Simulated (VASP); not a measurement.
Method: PBEsol GGA, VASP's PBE PAW potentials (set 64) (plane waves; VASP 6.6.1).

VASP ran on this input.

File POSCAR:
```
ZrW2
1
    0.0000000000     3.7921667799     3.7921667799
    3.7921667799     0.0000000000     3.7921667799
    3.7921667799     3.7921667799     0.0000000000
Zr W
2 4
Direct
  0.7500000000   0.7500000000   0.7500000000
  0.5000000000   0.5000000000   0.5000000000
  0.1250000000   0.6250000000   0.1250000000
  0.1250000000   0.1250000000   0.1250000000
  0.6250000000   0.1250000000   0.1250000000
  0.1250000000   0.1250000000   0.6250000000
```

### KPOINTS
```
kpoints
0
gamma
  6 6 6
0 0 0
```

INCAR:
```
SYSTEM = ZrW2
PREC = Accurate; ENCUT = 400; LREAL = .FALSE.
LASPH = .TRUE.
EDIFF = 1E-6; NELM = 100; ALGO = Normal
LMAXMIX = 6
ISMEAR = 1; SIGMA = 0.1
GGA = PS
IBRION = 2; NSW = 60; ISIF = 3
EDIFFG = -0.02
LWAVE = .FALSE.; LCHARG = .FALSE.
```

POTCAR, in this order: Zr_sv W_sv (PBE.64 set). Program: vasp_std.

What VASP printed:

OUTCAR:
```
 ion  position               nearest neighbor table
   1  0.750  0.750  0.750-   3 3.14   5 3.14   6 3.14   3 3.14   4 3.14   5 3.14   4 3.14   5 3.14
                             6 3.14   3 3.14   4 3.14   6 3.14   2 3.28   2 3.28   2 3.28   2 3.28
   2  0.500  0.500  0.500-   3 3.14   4 3.14   6 3.14   4 3.14   5 3.14   6 3.14   3 3.14   4 3.14
                             5 3.14   3 3.14   5 3.14   6 3.14   1 3.28   1 3.28   1 3.28   1 3.28
   3  0.125  0.625  0.125-   4 2.68   6 2.68   4 2.68   5 2.68   6 2.68   5 2.68   1 3.14   1 3.14
                             2 3.14   1 3.14   2 3.14   2 3.14
   4  0.125  0.125  0.125-   3 2.68   5 2.68   6 2.68   6 2.68   3 2.68   5 2.68   2 3.14   1 3.14
                             2 3.14   1 3.14   2 3.14   1 3.14
   5  0.625  0.125  0.125-   4 2.68   6 2.68   3 2.68   3 2.68   4 2.68   6 2.68   1 3.14   2 3.14
                             1 3.14   2 3.14   1 3.14   2 3.14
   6  0.125  0.125  0.625-   4 2.68   3 2.68   4 2.68   5 2.68   3 2.68   5 2.68   1 3.14   2 3.14
                             2 3.14   1 3.14   2 3.14   1 3.14
  LATTYP: Found a face centered cubic cell.
 ALAT       =     7.5843335598
 Subroutine PRICEL returns:
 Original cell was already a primitive cell.
 Subroutine GETGRP returns: Found 48 space group operations
The static configuration has the point symmetry T_d .
 The point group associated with its full space group is O_h .
The dynamic configuration has the point symmetry T_d .
 Subroutine INISYM returns: Found 48 space group operations
 Subroutine IBZKPT returns following result:
 Found     16 irreducible k-points:

...
```

**OSZICAR**
```
       N       E                     dE             d eps       ncg     rms          rms(c)
DAV:   1     0.974037946306E+03    0.97404E+03   -0.39894E+04  1544   0.158E+03
DAV:   2    -0.631541057160E+01   -0.98035E+03   -0.95428E+03  1616   0.544E+02
DAV:   3    -0.745127968982E+02   -0.68197E+02   -0.65546E+02  2280   0.130E+02
DAV:   4    -0.777481321043E+02   -0.32353E+01   -0.31845E+01  2240   0.212E+01
DAV:   5    -0.778832907933E+02   -0.13516E+00   -0.13511E+00  2168   0.355E+00    0.450E+01
DAV:   6    -0.749624244865E+02    0.29209E+01   -0.38769E+00  1800   0.120E+01    0.186E+01
DAV:   7    -0.741966558142E+02    0.76577E+00   -0.26018E+00  1936   0.899E+00    0.173E+00
DAV:   8    -0.741911611024E+02    0.54947E-02   -0.14357E-01  2000   0.166E+00    0.110E+00
DAV:   9    -0.741847555897E+02    0.64055E-02   -0.52660E-02  2024   0.104E+00    0.293E-01
DAV:  10    -0.741826205969E+02    0.21350E-02   -0.89781E-03  2000   0.335E-01    0.122E-01
DAV:  11    -0.741826154332E+02    0.51638E-05   -0.34613E-04  2024   0.761E-02    0.312E-02
DAV:  12    -0.741826131551E+02    0.22781E-05   -0.55943E-05  1936   0.293E-02    0.843E-03
DAV:  13    -0.741826124649E+02    0.69013E-06   -0.40410E-06  1584   0.958E-03
   1 F= -.74182612E+02 E0= -.74181003E+02  d E =-.741826E+02
       N       E                     dE             d eps       ncg     rms          rms(c)
DAV:   1    -0.741997746341E+02   -0.17161E-01   -0.51780E-01  1568   0.556E+00    0.161E+00
DAV:   2    -0.741857544156E+02    0.14020E-01   -0.60750E-02  1912   0.138E+00    0.463E-01
DAV:   3    -0.741822199336E+02    0.35345E-02   -0.17458E-02  2192   0.506E-01    0.181E-01
DAV:   4    -0.741814654010E+02    0.75453E-03   -0.44160E-03  2088   0.307E-01    0.216E-01
DAV:   5    -0.741815897762E+02   -0.12438E-03   -0.22629E-04  1976   0.659E-02    0.981E-02
DAV:   6    -0.741816391722E+02   -0.49396E-04   -0.27618E-04  2088   0.735E-02    0.105E-02
DAV:   7    -0.741816394425E+02   -0.27029E-06   -0.64707E-06  1584   0.130E-02
   2 F= -.74181639E+02 E0= -.74180041E+02  d E =0.973022E-03
       N       E                     dE             d eps       ncg     rms          rms(c)
DAV:   1    -0.741928733367E+02   -0.11234E-01   -0.28843E-01  1552   0.416E+00    0.119E+00
DAV:   2    -0.741851427522E+02    0.77306E-02   -0.34653E-02  1928   0.103E+00    0.349E-01
DAV:   3    -0.741831327682E+02    0.20100E-02   -0.10260E-02  2160   0.378E-01    0.136E-01
DAV:   4    -0.741826767126E+02    0.45606E-03   -0.25749E-03  2056   0.237E-01    0.159E-01
DAV:   5    -0.741827299012E+02   -0.53189E-04   -0.12848E-04  1952   0.502E-02    0.741E-02
DAV:   6    -0.741827398459E+02   -0.99447E-05   -0.15060E-04  2104   0.536E-02    0.819E-03
DAV:   7    -0.741827400535E+02   -0.20757E-06   -0.34105E-06  1360   0.989E-03
   3 F= -.74182740E+02 E0= -.74181133E+02  d E =-.127589E-03
```

OUTCAR:
```
------------------------ aborting loop because EDIFF is reached ----------------------------------------
  FORCE on cell =-STRESS in cart. coord.  units (eV):
  Direction    XX          YY          ZZ          XY          YZ          ZX
  --------------------------------------------------------------------------------------
  Total        0.0006519      0.0006519      0.0006519      0.0000000      0.0000000     -0.0000000
  in kB        0.0095886      0.0095886      0.0095886      0.0000000      0.0000000     -0.0000000
  external PRESSURE =       0.0095886 kB  Pullay stress =       0.0000000 kB
  volume of cell :      108.93
      direct lattice vectors                 reciprocal lattice vectors
     0.000000000  3.790547022  3.790547022    -0.131907083  0.131907083  0.131907083
     3.790547022  0.000000000  3.790547022     0.131907083 -0.131907083  0.131907083
     3.790547022  3.790547022  0.000000000     0.131907083  0.131907083 -0.131907083
  FREE ENERGIE OF THE ION-ELECTRON SYSTEM (eV)
  ---------------------------------------------------
  free  energy   TOTEN  =       -74.1827400535 eV

  energy  without entropy=      -74.1779194661  energy(sigma->0) =      -74.18113319

 reached required accuracy - stopping structural energy minimisation
```
(Selected blocks of OUTCAR.)

**CONTCAR**
```
ZrW2
   1.00000000000000
     0.0000000000000000    3.7905470224031723    3.7905470224031723
     3.7905470224031723    0.0000000000000000    3.7905470224031723
     3.7905470224031723    3.7905470224031723    0.0000000000000000
  Zr              W
     2     4
Direct
     0.7500000000000000    0.7500000000000000    0.7500000000000000
     0.5000000000000000    0.5000000000000000    0.5000000000000000
     0.1250000000000000    0.6250000000000000    0.1250000000000000
     0.1250000000000000    0.1250000000000000    0.1250000000000000
     0.6250000000000000    0.1250000000000000    0.1250000000000000
     0.1250000000000000    0.1250000000000000    0.6250000000000000
```

OUTCAR:
```
 val. band max:        9.7705438606   @ k =  -0.3333   0.3333   0.1667

 cond. band min:       9.7990971155   @ k =  -0.3333   0.3333   0.0000


 Fermi energy:         9.7969950299

 k-point     1 :       0.0000    0.0000    0.0000
  band No.  band energies     occupation
      1     -63.6841      2.00000
      2     -63.5273      2.00000
      3     -63.5273      2.00000
      4     -63.5273      2.00000
      5     -38.3856      2.00000
      6     -38.3144      2.00000
      7     -29.0170      2.00000
      8     -28.2504      2.00000
      9     -28.2504      2.00000
     10     -28.2504      2.00000
     11     -28.0114      2.00000
     12     -28.0114      2.00000
     13     -27.4191      2.00000
     14     -27.4191      2.00000
     15     -27.4191      2.00000
     16     -27.2342      2.00000
     17     -27.2342      2.00000
     18     -27.2342      2.00000
     19     -16.5442      2.00000
     20     -16.5442      2.00000
     21     -16.5442      2.00000
     22     -16.3102      2.00000
     23     -16.3102      2.00000
     24     -16.3102      2.00000
     25       1.7867      2.00000
     26       4.3068      2.00000
     27       5.3692      2.00000
     28       5.3692      2.00000
     29       5.3692      2.00000
     30       6.9806      2.00000
     31       6.9806      2.00000
     32       6.9806      2.00000
     33       7.3768      2.00000
     34       7.3768      2.00000
     35       9.1632      2.00000
     36       9.1632      2.00000
     37       9.9827     -0.02470
     38       9.9827     -0.02470
     39       9.9827     -0.02470
     40      10.9470     -0.00000
     41      10.9470     -0.00000
     42      10.9470     -0.00000
     43      11.5790     -0.00000
     44      11.5790     -0.00000
     45      12.3249      0.00000
     46      12.3249      0.00000
     47      12.3249      0.00000
     48      12.6027      0.00000

 k-point     2 :       0.1667    0.0000    0.0000
  band No.  band energies     occupation
...
```

Unless said otherwise, spin-orbit coupling is left out, though it shifts the bands of the heavy elements here.

The structure comes from a computed database's ZrW2 entry (Fd-3m); how it stands against other phases isn't given here. This run relaxes it. Symmetry was kept, so distortions that lower it aren't found. The start is the result of an earlier pass.
